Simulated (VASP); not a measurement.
# In2BiP (P1) in VASP: single point with PBE

Aim: the single point of In2BiP with PBE.

Program: VASP 6.6.1. These are calculated values, not measurements. Logs are shortened: lines on timing, memory, paths and dates and some standing lists are left out, and cuts for length are marked.

## 1. The cell of the first run

The typed cell holds 16 atoms: a = 9.056 Å, b = 9.056 Å, c = 6.466 Å, α = 90.00°, β = 90.00°, γ = 90.00°.

## 2. Single point, PBE

INCAR reads:

```
SYSTEM = In2BiP
PREC = Accurate
ENCUT = 520
EDIFF = 1E-6
ISMEAR = -1
SIGMA = 0.039
LREAL = Auto
LASPH = .True.
NELM = 60
ALGO = Normal
ISIF = 2
LWAVE = .False.
LCHARG = .False.
GGA = PE
NBANDS = 106
```

KPOINTS reads:

```
regular mesh
0
Gamma
  2 2 2
  0 0 0
```

POSCAR reads:

```
In2BiP
1.0
    9.0557340000      0.0000000000      0.0000000000
    0.0000000000      9.0557340000      0.0000000000
    0.0000000000      0.0000000000      6.4658850000
P In Bi
4 8 4
Direct
    0.0019706851      0.0010396728      0.0047762990
   -0.0106393364      0.5041531697      0.0117546167
    0.4819792631     -0.0018717423      0.0046804111
    0.4907891508      0.4933319596      0.0088192104
   -0.0116848618      0.2467746955      0.7891764236
    0.2484703062      0.0057264270      0.2175815066
    0.0135767018      0.7484786987      0.7847580030
    0.2492915538      0.4983794798      0.2249444585
    0.5039393825      0.2520763088      0.7774867632
    0.7573254691      0.0011043831      0.2169698348
    0.5009108041      0.7550733049      0.7835131618
    0.7325252707      0.5015946802      0.2218466614
    0.2499469397      0.2453665269      0.4887737719
    0.2556623240      0.7539237570      0.4973845034
    0.7453562572      0.2534629440      0.4884737356
    0.7491889669      0.7486005000      0.4942822212
```

Potentials or basis: VASP PAW PBE potentials, release 64 (P, In_d, Bi_d).

Launch:

```sh
cat potpaw_PBE.64/P/POTCAR potpaw_PBE.64/In_d/POTCAR potpaw_PBE.64/Bi_d/POTCAR > POTCAR
mpirun -np 1 vasp_std > vasp.out
```

OUTCAR:

```text
SYSTEM = In2BiP
   PREC = Accurate
   ENCUT = 520
   EDIFF = 1E-6
   ISMEAR = -1
   LREAL = Auto
   LASPH = .True.
   NELM = 60
   ISIF = 2
   GGA = PE

 ion  position               nearest neighbor table
   1  0.002  0.001  0.005-  10 2.61   6 2.62   5 2.63   7 2.70
   2  0.989  0.504  0.012-   7 2.66  12 2.69   8 2.73   5 2.74
   3  0.482  0.998  0.005-   6 2.52  11 2.63   9 2.74  10 2.85
   4  0.491  0.493  0.009-  12 2.59   8 2.60   9 2.65  11 2.78
   5  0.988  0.247  0.789-   1 2.63   2 2.74  15 2.94  13 3.06
   6  0.248  0.006  0.218-   3 2.52   1 2.62  13 2.79  14 2.91
[... 8 lines left out ...]
  15  0.745  0.253  0.488-  12 2.83   9 2.88  10 2.88   5 2.94
  16  0.749  0.749  0.494-  12 2.85  10 2.91  11 2.93   7 3.04

  LATTYP: Found a simple tetragonal cell.
 ALAT       =     9.0557340000
 C/A-ratio  =     0.7140100405

  Lattice vectors:

 A1 = (   9.0557340000,   0.0000000000,   0.0000000000)
 A2 = (   0.0000000000,   9.0557340000,   0.0000000000)
 A3 = (   0.0000000000,   0.0000000000,   6.4658850000)

Analysis of symmetry for initial positions (statically):
=====================================================================
 Subroutine PRICEL returns:
 Original cell was already a primitive cell.

 Routine SETGRP: Setting up the symmetry group for a
 simple tetragonal supercell.

 Subroutine GETGRP returns: Found  1 space group operations
 (whereof  1 operations were pure point group operations)
 out of a pool of 16 trial point group operations.

The static configuration has the point symmetry C_1 .

Analysis of symmetry for dynamics (positions and initial velocities):
=====================================================================
 Subroutine PRICEL returns:
 Original cell was already a primitive cell.

 Routine SETGRP: Setting up the symmetry group for a
 simple tetragonal supercell.

 Subroutine GETGRP returns: Found  1 space group operations
 (whereof  1 operations were pure point group operations)
 out of a pool of 16 trial point group operations.

The dynamic configuration has the point symmetry C_1 .

 Subroutine INISYM returns: Found  1 space group operations
 (whereof  1 operations are pure point group operations),
 and found     1 'primitive' translations

----------------------------------------------------------------------------------------

                                     Primitive cell

  volume of cell :     530.2434

  direct lattice vectors                    reciprocal lattice vectors
     9.055734000  0.000000000  0.000000000     0.110427272  0.000000000  0.000000000
     0.000000000  9.055734000  0.000000000     0.000000000  0.110427272  0.000000000
     0.000000000  0.000000000  6.465885000     0.000000000  0.000000000  0.154657870

  length of vectors
     9.055734000  9.055734000  6.465885000     0.110427272  0.110427272  0.154657870

  position of ions in fractional coordinates (direct lattice)
     0.001970685  0.001039673  0.004776299
     0.989360664  0.504153170  0.011754617
     0.481979263  0.998128258  0.004680411
     0.490789151  0.493331960  0.008819210
     0.988315138  0.246774696  0.789176424
     0.248470306  0.005726427  0.217581507
[... 8 lines left out ...]
     0.745356257  0.253462944  0.488473736
     0.749188967  0.748600500  0.494282221

  ion indices of the primitive-cell ions
   primitive index   ion index
                 1           1
                 2           2
                 3           3
                 4           4
                 5           5
                 6           6
[... 8 lines left out ...]
                15          15
                16          16

----------------------------------------------------------------------------------------

 KPOINTS: regular mesh

Automatic generation of k-mesh.
 Grid dimensions read from file:
 generate k-points for:    2    2    2

 Generating k-lattice:

  Cartesian coordinates                     Fractional coordinates (reciprocal lattice)
     0.055213636  0.000000000  0.000000000     0.500000000  0.000000000  0.000000000
     0.000000000  0.055213636  0.000000000     0.000000000  0.500000000  0.000000000
     0.000000000  0.000000000  0.077328935     0.000000000  0.000000000  0.500000000

  Length of vectors
     0.055213636  0.055213636  0.077328935

  Shift w.r.t. Gamma in fractional coordinates (k-lattice)
     0.000000000  0.000000000  0.000000000

 Subroutine IBZKPT returns following result:
 ===========================================

 Found      8 irreducible k-points:

 Following reciprocal coordinates:
            Coordinates               Weight
  0.000000  0.000000  0.000000      1.000000
  0.500000  0.000000  0.000000      1.000000
  0.000000  0.500000  0.000000      1.000000
  0.500000  0.500000  0.000000      1.000000
  0.000000  0.000000  0.500000      1.000000
  0.500000  0.000000  0.500000      1.000000
  0.000000  0.500000  0.500000      1.000000
  0.500000  0.500000  0.500000      1.000000
   k-points           NKPTS =      8   k-points in BZ     NKDIM =      8   number of bands    NBANDS=    106
   number of dos      NEDOS =    301   number of ions     NIONS =     16
   total plane-waves  NPLWV = 235200
   dimension x,y,z NGX =    70 NGY =   70 NGZ =   48
   dimension x,y,z NGXF=   140 NGYF=  140 NGZF=   96
   ions per type =               4   8   4
   NGX,Y,Z   is equivalent  to a cutoff of  12.85, 12.85, 12.34 a.u.
   NGXF,Y,Z  is equivalent  to a cutoff of  25.70, 25.70, 24.68 a.u.
 SYSTEM =  In2BiP
   PREC   = accura    normal or accurate (medium, high low for compatibility)
   ISTART =      0    job   : 0-new  1-cont  2-samecut
   ICHARG =      2    charge: 1-file 2-atom 10-const
   ISPIN  =      1    spin polarized calculation?
   LNONCOLLINEAR =      F non collinear calculations
   LSORBIT =      F    spin-orbit coupling
   LASPH  =      T    aspherical Exc in radial PAW
   ENCUT  =  520.0 eV  38.22 Ry    6.18 a.u.  16.84 16.84 12.02*2*pi/ulx,y,z
   NELM   =     60;   NELMIN=  2; NELMDL= -5     # of ELM steps
   EDIFF  = 0.1E-05   stopping-criterion for ELM
   LREAL  =      T    real-space projection
   EDIFFG = 0.1E-04   stopping-criterion for IOM
   NSW    =      0    number of steps for IOM
   IBRION =     -1    ionic relax: 0-MD 1-quasi-New 2-CG
   NFREE  =      0    steps in history (QN), initial steepest desc. (CG)
   ISIF   =      2    stress and relaxation
   ISYM   =      2    0-nonsym 1-usesym 2-fastsym
   POTIM  = 0.5000    time-step for ionic-motion
   TEBEG  =    0.0;   TEEND  =   0.0 temperature during run
   PSTRESS=    0.0 pullay stress
   NELECT =     184.0000    total number of electrons
   NUPDOWN=      -1.0000    fix difference up-down
   EMIN   =  10.00;   EMAX   =-10.00  energy-range for DOS
   EFERMI =   0.00;   METHOD = LEGACY
   ISMEAR =    -1;   SIGMA  =   0.04  broadening in eV -4-tet -1-fermi 0-gaus
   EFERMI_NEDOS =   21; number of points for ismear=-14 and -15
   IALGO  =     38    algorithm
   IMIX   =      4    mixing-type and parameters
     AMIX     =   0.40;   BMIX     =  1.00
     AMIX_MAG =   1.60;   BMIX_MAG =  1.00
  volume/ion in A,a.u.               =      33.14       223.64
  Fermi-wavevector in a.u.,A,eV,Ry     =   1.150418  2.173975 18.006788  1.323462
  Thomas-Fermi vector in A             =   2.287082
   LORBIT       =      0    0 simple, 1 ext, 2 COOP (PROOUT), +10 PAW based schemes
   GGA     = PE    functional components
   LHFCALC =     F    Hartree Fock is set to
   AEXX    =    0.0000 exact exchange contribution
   IVDW    =     0    specifies the selected vdW correction
   LEPSILON=     F    determine dielectric tensor
   LRPA    =     F    only Hartree local field effects (RPA)
 non-spin polarized calculation
  energy-cutoff  :      520.00
  volume of cell :      530.24
 maximum number of plane-waves:     14332
 NGX is ok and might be reduce to    70
   NGX = 33   NGY = 33   NGZ = 25

 number of electron     184.0000003 magnetization

 Free energy of the ion-electron system (eV)
  ---------------------------------------------------
  ext. energy  EPLUGINS =         0.00000000
  ---------------------------------------------------
  free energy    TOTEN  =       -57.38411788 eV

  energy without entropy =      -57.35367502  energy(sigma->0) =      -57.36889645

 E-fermi :   4.5992     XC(G=0):  -8.6524

 val. band max:        4.5905316775   @ k =   0.0000   0.0000   0.5000
 cond. band min:       4.6737115378   @ k =   0.0000   0.0000   0.0000
 fundamental gap:      0.0831798603
 Fermi energy:         4.5991548788

 k-point     1 :       0.0000    0.0000    0.0000
  band No.  band energies     occupation
      1     -17.7837      2.00000
      2     -17.7737      2.00000
      3     -17.7571      2.00000
      4     -17.7437      2.00000
      5     -17.7233      2.00000
      6     -17.6855      2.00000
[... 96 lines left out ...]
    103       6.8829      0.00000
    104       7.8086      0.00000

 k-point     2 :       0.5000    0.0000    0.0000
  band No.  band energies     occupation
      1     -17.7837      2.00000
      2     -17.7737      2.00000
      3     -17.7570      2.00000
      4     -17.7437      2.00000
      5     -17.7233      2.00000
      6     -17.6855      2.00000
[... 634 lines left out ...]
 k-point     8 :       0.5000    0.5000    0.5000
  band No.  band energies     occupation
      1     -17.7837      2.00000
      2     -17.7737      2.00000
      3     -17.7569      2.00000
      4     -17.7435      2.00000
      5     -17.7232      2.00000
      6     -17.6855      2.00000
[... 96 lines left out ...]
    103       8.3130      0.00000
    104       8.3937      0.00000
 [bands above 104 left out]

------------------------ aborting loop because EDIFF is reached ----------------------------------------

  FORCE on cell =-STRESS in cart. coord.  units (eV):
  Direction    XX          YY          ZZ          XY          YZ          ZX
  --------------------------------------------------------------------------------------
  -------------------------------------------------------------------------------------
  Total       -1.0522060      1.7345306     -0.3432584     -0.1210440      0.5980239     -1.0026316
  in kB       -3.1793333      5.2410374     -1.0371856     -0.3657451      1.8069821     -3.0295399
  external PRESSURE =       0.3415062 kB  Pullay stress =       0.0000000 kB

 VOLUME and BASIS-vectors are now :
 -----------------------------------------------------------------------------
  energy-cutoff  :      520.00
  volume of cell :      530.24
      direct lattice vectors                 reciprocal lattice vectors
     9.055734000  0.000000000  0.000000000     0.110427272  0.000000000  0.000000000
     0.000000000  9.055734000  0.000000000     0.000000000  0.110427272  0.000000000
     0.000000000  0.000000000  6.465885000     0.000000000  0.000000000  0.154657870

 POSITION                                       TOTAL-FORCE (eV/Angst)
 -----------------------------------------------------------------------------------
      0.01785      0.00942      0.03088        -0.133105     -0.168716     -0.303310
      8.95939      4.56548      0.07600         0.169101     -0.244290     -0.174394
      4.36468      9.03878      0.03026         1.157260      0.239914     -0.387427
      4.44446      4.46748      0.05702         0.095098      0.371363     -0.644303
      8.94992      2.23473      5.10272         0.434275      0.398888     -0.164386
      2.25008      0.05186      1.40686        -0.306777     -0.356031     -0.000603
[... 8 lines left out ...]
      6.74975      2.29529      3.15841         0.232422     -0.265665      0.330716
      6.78446      6.77913      3.19597         0.305936      0.268172      0.458517
 -----------------------------------------------------------------------------------
    total drift:                                0.032607      0.010677     -0.000356

  FREE ENERGIE OF THE ION-ELECTRON SYSTEM (eV)
  ---------------------------------------------------
  free  energy   TOTEN  =       -57.3841178774 eV

  energy  without entropy=      -57.3536750152  energy(sigma->0) =      -57.36889645
```

It took 6.7 min on 1 thread of Intel Xeon Platinum 8488C (Sapphire Rapids), shared host; peak memory 0.67 GiB.

Results:

```
Free energy            : -57.3841 eV
Pressure               : 0.0 GPa
Largest force          : 1.244 eV/Å
Band gap on the k mesh : 0.01 eV (least direct gap 0.09 eV)
```

Forces in eV/Å, atoms in the order of the input:
```
P   -0.133 -0.169 -0.303
P    0.169 -0.244 -0.174
P    1.157  0.240 -0.387
P    0.095  0.371 -0.644
In   0.434  0.399 -0.164
In  -0.307 -0.356 -0.001
In  -0.531 -0.057  0.024
In  -0.460  0.075 -0.075
In  -0.421 -0.298  0.257
In  -0.574 -0.211 -0.043
In   0.062 -0.243  0.254
In   0.328  0.189 -0.296
Bi  -0.321  0.398  0.899
Bi  -0.037 -0.096 -0.134
Bi   0.232 -0.266  0.331
Bi   0.306  0.268  0.459
```

Stress tensor (GPa, compression positive):
```
-0.32 -0.04 -0.30
-0.04  0.52  0.18
-0.30  0.18 -0.10
```

Caveat: the k points lie up to 0.49 Å⁻¹ apart; the smearing spreads over this small gap; the atoms stand as in a frame of molecular dynamics; the cell is a generated ordered alloy on zincblende lattice structure, which needn't be the stable form of In2BiP; semilocal functionals underestimate gaps; spin-orbit coupling is left out, which moves the levels of the heavy elements; forces of over 1 eV/Å act on the atoms, so gaps and moduli don't describe the material at rest. A k mesh can miss the band edges.

The gap in the log of VASP goes by the Fermi energy; the results here count the filled bands.